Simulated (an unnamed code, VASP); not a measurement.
## InTe in two plane-wave programs

One calculation is typed for both programs; each brings its own data sets. How far apart do they land? The cell is taken from a series of runs on this material, whose earlier steps may have relaxed, scaled, displaced or heated it; both programs get it as it stands.

Method: plane waves, with VASP 6.6.1 beside it; PBE, in the unnamed code.

## Step 1: The structure

The cell holds 4 atoms: 2 In and 2 Te. Its edges and angles: a = 4.383 Å, b = 4.549 Å, c = 34.500 Å, α = 90.0°, β = 90.0°, γ = 118.8°. Vacuum lies along c.

Structure file:

```cif
data_structure
_symmetry_space_group_name_H-M 'P 1'
_symmetry_Int_Tables_number 1
_cell_length_a 4.3832
_cell_length_b 4.5486
_cell_length_c 34.5000
_cell_angle_alpha 90.000
_cell_angle_beta 90.000
_cell_angle_gamma 118.805
_cell_volume 602.74
loop_
_atom_site_label
_atom_site_type_symbol
_atom_site_fract_x
_atom_site_fract_y
_atom_site_fract_z
_atom_site_occupancy
In1 In 0.33577 0.67154 0.35987 1
In2 In 0.33577 0.67154 0.27781 1
Te3 Te 0.66423 0.32846 0.39823 1
Te4 Te 0.66423 0.32846 0.23945 1
```

## Step 2: unnamed code: zone-centre phonons, PBE

The unnamed code runs on its PAW soft_1 files.

Second derivatives magnify differences that forces hide, and they need a tight electronic threshold.

Contents of input.yaml:

```yaml
crystal:
  lattice:
    - [4.383239342, 0.0, 0.0]
    - [-2.191619671, 3.9857964521, 0.0]
    - [0.0, 0.0, 34.500008]
  atoms:
    - { symbol: In, position: [0.3357716067, 0.6715432134, 0.3598709507] }
    - { symbol: In, position: [0.3357716067, 0.6715432134, 0.2778100608] }
    - { symbol: Te, position: [0.6642283933, 0.3284567866, 0.39822847] }
    - { symbol: Te, position: [0.6642283933, 0.3284567866, 0.2394525415] }
  periodic: [true, true, false]
kpoints:
  mp_grid: { grid: [9, 9, 1] }
hamiltonian:
  xc: pbe
  pseudopotentials: { kind: paw, paw: { folder: soft_1 } }
scf:
  occupations: { method: fixed }
output:
  eigenvalues: true
phonons:
  method: dfpt
```

The run is started by

```bash
dft run input.yaml --threads 4 --pin off --max-ram 16384MiB --backend cpu --events-out ev --progress --plain --runs-dir out
```

Numbers of over 12 decimals in the logs are rounded to 6 here.

Log:

```text
Warning: crystal.symmetry: narrowed to the stabiliser of the run's FFT grids — unitary ops 4 → 2. A phonons.method: dfpt run fills in the rows of the dynamical matrix that it does not solve by its symmetry operations, which is exact only for operations that map its FFT grids onto themselves: filled in by any other, the frequencies could depend on the order in which like atoms are typed, or, by more than the grids' own error, on where the crystal sits among the grids' points. Excluded: 2 operations. The run can therefore solve more perturbations, solve them on more k-points, or both, and cost more. [rest of the remark cut]
Engine: dft, x86_64-unknown-linux-gnu
Pseudopotentials: kind: paw
Pseudopotential: In, paw, valence charge 13, recommended cutoff 420 eV (normal), soft_1/In.paw
Pseudopotential: Te, paw, valence charge 16, recommended cutoff 420 eV (normal), soft_1/Te.paw
Functional definition: PBE
  parameter kappa = 0.804
  parameter beta = 0.066725
  exchange = pbe_x(kappa = kappa, mu = beta*pi^2/3)
  correlation = pbe_c(beta = beta)
Crystal: 4 atoms, lattice volume = 602.739 Å³
Basis set: ecut = 420 eV, 11845 PW (Γ), exchange–correlation on 64×64×480 points (8 copies of the dense FFT grid, shifted against one another)
Bands: 35, of which v1, the nominal top of the filled ones, is band 29 counted from 1 (28 counted from 0)
Symmetry: 4 space group operations
k-points: 25 of 81 (irreducible under 2 space group operations, time reversal used)
Non-local potential: In, projectors of the file, l = 0: 2, l = 1: 2, l = 2: 2, l = 3: 1
Non-local potential: Te, projectors of the file, l = 0: 2, l = 1: 2, l = 2: 2, l = 3: 1
PAW form: soft (Blöchl's): semilocal exchange-correlation on the pseudo side does not see the compensation charge
PAW one-centre angular grid: In, 590 points (default); XC on 64 Gauss nodes
PAW one-centre angular grid: Te, 590 points (default); XC on 64 Gauss nodes
Initial density: superposition of atomic densities (neutral atoms: chi_scale 0, normalization atom)
Initial wavefunctions: pseudopotential atomic-orbital guess
Functional: x = pbe(κ = 0.804, μ = 0.219515), c = pbe(β = 0.066725)
iter 1 solved again at ethr=1.68e-3 eV; its pass at ethr=3.10e-3 eV (dr2=9.75e-1 eV) is discarded
SCF iter   1: F=—  HF=-25157.434406 eV  |F-HF|=—  |Δ(HF+E_count)|=         —  Δρ=9.99e-3  dr2=9.76e-1  ethr=1.68e-3  ⟨swp⟩=1.2  Hψ=4713  notcnv=0  defer=92
preconditioner: auto → Resta (q_TF=auto, 1.847 Å⁻¹)  ε∞=1.5  [insulator: Δε(μ)=1.004 eV  Ē_g=12.741 eV  n_scr=78 (ndim 8)  ℏωp=9.3 eV  f_vac=0.722  ε∞_Penn≈1.5  vacuum switching on, ρ_ref=1.2e-2 e/Å³]
SCF iter   2: F=—  HF=-25157.274518 eV  |F-HF|=—  |Δ(HF+E_count)|=   1.60e-1  Δρ=5.48e-3  dr2=2.90e-1  ethr=1.68e-3  ⟨swp⟩=3.7  Hψ=1490  notcnv=0  defer=100
SCF iter   3: F=—  HF=-25157.271733 eV  |F-HF|=—  |Δ(HF+E_count)|=   2.79e-3  Δρ=2.95e-3  dr2=1.77e-1  ethr=4.99e-4  ⟨swp⟩=4.1  Hψ=1823  notcnv=0  defer=100
SCF iter   4: F=—  HF=-25157.246880 eV  |F-HF|=—  |Δ(HF+E_count)|=   2.49e-2  Δρ=8.89e-4  dr2=4.18e-3  ethr=3.05e-4  ⟨swp⟩=3.0  Hψ=1082  notcnv=0  defer=100
SCF iter   5: F=—  HF=-25157.248992 eV  |F-HF|=—  |Δ(HF+E_count)|=   2.11e-3  Δρ=3.10e-4  dr2=6.16e-4  ethr=7.20e-6  ⟨swp⟩=3.5  Hψ=1953  notcnv=0  defer=100
SCF iter   6: F=—  HF=-25157.248978 eV  |F-HF|=—  |Δ(HF+E_count)|=   1.40e-5  Δρ=1.32e-4  dr2=6.60e-5  ethr=1.06e-6  ⟨swp⟩=2.4  Hψ=1502  notcnv=0  defer=100
SCF iter   7: F=—  HF=-25157.249029 eV  |F-HF|=—  |Δ(HF+E_count)|=   5.10e-5  Δρ=3.57e-5  dr2=1.20e-5  ethr=1.14e-7  ⟨swp⟩=2.8  Hψ=1674  notcnv=0  defer=100
SCF iter   8: F=—  HF=-25157.249025 eV  |F-HF|=—  |Δ(HF+E_count)|=   3.86e-6  Δρ=1.15e-5  dr2=1.12e-6  ethr=2.07e-8  ⟨swp⟩=2.3  Hψ=1481  notcnv=0  defer=100
SCF iter   9: F=—  HF=-25157.249124 eV  |F-HF|=—  |Δ(HF+E_count)|=   9.88e-5  Δρ=3.23e-6  dr2=7.14e-8  ethr=1.93e-9  ⟨swp⟩=3.4  Hψ=1915  notcnv=0  defer=100
SCF iter  10: F=—  HF=-25157.249124 eV  |F-HF|=—  |Δ(HF+E_count)|=   1.44e-9  Δρ=9.26e-7  dr2=6.23e-9  ethr=1.23e-10  ⟨swp⟩=3.0  Hψ=1818  notcnv=0  defer=99
SCF iter  11: F=—  HF=-25157.249124 eV  |F-HF|=—  |Δ(HF+E_count)|=  7.64e-11  Δρ=1.48e-7  dr2=1.09e-10  ethr=1.07e-11  ⟨swp⟩=3.4  Hψ=1930  notcnv=0  defer=99
SCF iter  12: F=-25157.249124 eV  HF=-25157.249124 eV  |F-HF|=8.37e-11  |Δ(HF+E_count)|=  2.40e-10  Δρ=2.95e-8  dr2=7.42e-12  ethr=1.00e-12  ⟨swp⟩=27.0  Hψ=8410  notcnv=0
SCF 1 converged in 12 iterations: F = -25157.249124 eV  dr2 = 7.42e-12
  greatest PAW one-centre occupation: 0.998 electrons in one spin orbital (limit 2), on the Te atom at site 2 (counted from 0), in its partial waves of l = 2
DFPT response loops at Γ: preconditioner auto → none (the input reference at scf.mixing.eps_inf says where Resta's filter doesn't serve); β = 0.50; Broyden in place of MSR1
SCF converged after 12 iterations
Free energy (F): -25157.249124 eV
Harris-Foulkes:  -25157.249124 eV  (|F-HF|=8.37e-11)
Internal energy: -25157.249124 eV  (E = F + TS)
E sigma→0 (E₀):  -25157.249124 eV
Fermi energy:    -5.332986 eV
--- Per-component energies (eV) ---
  E_band       = -1387.268039
  E_kinetic    = 776.805807
  E_local      = -110606.834555  (includes V_loc(G=0)·N_el)
  E_nonlocal   = 785.981490
  E_hartree    = 54691.467265
  E_xc         = -528.188671
  E_vxc        = -378.894208  (∫ρ·V_xc dr)
  E_paw        = -17761.433051  (= ΣΔE_a)
  E_vpaw       = -1347.261591  (= ΣTr[D̂ρ^β])
  E_aug_tail   = 0.000491  (compensation charges beyond the density's cutoff)
  E_ewald      = 47484.952100
  E_smearing   = -0.000000  (= −TS)
  E_closure    = -0.000000  (closes the sum)
  Σ components = -25157.249124   (vs F -25157.249124, Δ=0.00e0)
--- Band table (eV; the first three rows and the last of 25) ---
  k-point 0: bands = [... 25 lower, -6.0503, -5.9023, -5.7927, -5.4109, -4.4186, -3.4989, -1.9578 (-1.9578°), -1.7856 (-1.7856°), ... 2 higher]
  k-point 1: bands = [... 25 lower, -6.5544, -6.0312, -5.9036, -5.3467, -3.8465, -2.9461, -2.2515, -1.6211 (-1.6211°), ... 2 higher]
  k-point 2: bands = [... 25 lower, -6.9380, -6.3162, -6.1546, -5.5024, -3.3736, -2.9399, -1.7734, -1.3002 (-1.3002°), ... 2 higher]
  k-point 24: bands = [... 25 lower, -7.5346, -7.3514, -6.6686, -5.9621, -3.2922, -2.6525, -2.0267, -1.3471, ... 2 higher]
  ° read free of the cell's end (the report's vacuum.weakly_bound_levels)
--- Phonons (Γ-DFPT): 12 representative perturbations + reference, on 25 of 81 k-points (Σ response iterations 48) ---
  ASR residual: 4.745e-5 → 0.000e0 eV/Å²; symmetrization residual: 5.458e-5 eV/Å²
  The last average, over the group as it would stand without the narrowing to the FFT grids, took up to 2.475e-5 eV/Å² of the zone centre's force constants
  ASR residual per site (eV/Å²): 3.82e-5 4.74e-5 3.88e-5 4.46e-5
  Γ frequencies (cm⁻¹): 0.00 0.00 0.00 30.41 31.54 76.51 122.45 127.28 128.06 131.41 144.06 186.70
  non-analytic LO–TO correction: not included (Born effective charges unavailable; polar crystals: no LO–TO splitting at Γ)
```

It took 2.3 min on 4 threads of Intel Xeon Platinum 8488C (Sapphire Rapids), shared host; peak memory 2.3 GiB.

In the SCF lines HF is the Harris–Foulkes energy and dr2 the Hartree energy of the density residual, in eV; the loop may stop once dr2 is under the threshold and the program's other checks hold. Hψ counts applications of the Hamiltonian.

(Part 1 of 3 ends here.)

[Lines on the potential files, build, host, timing and source positions are cut from VASP's logs without a mark.]

[Logs are printed without paths, hosts, clocks, repeated set-up lines and the standing remarks that a program may print on its own settings, such as how far it seeks lower states.]

[Hosts, paths, dates, database ids (printed as entryN), source tags and the programs' standing remarks are cut or masked in the printed files.]

[VASP runs that did not converge can be left out without a line of their own.]
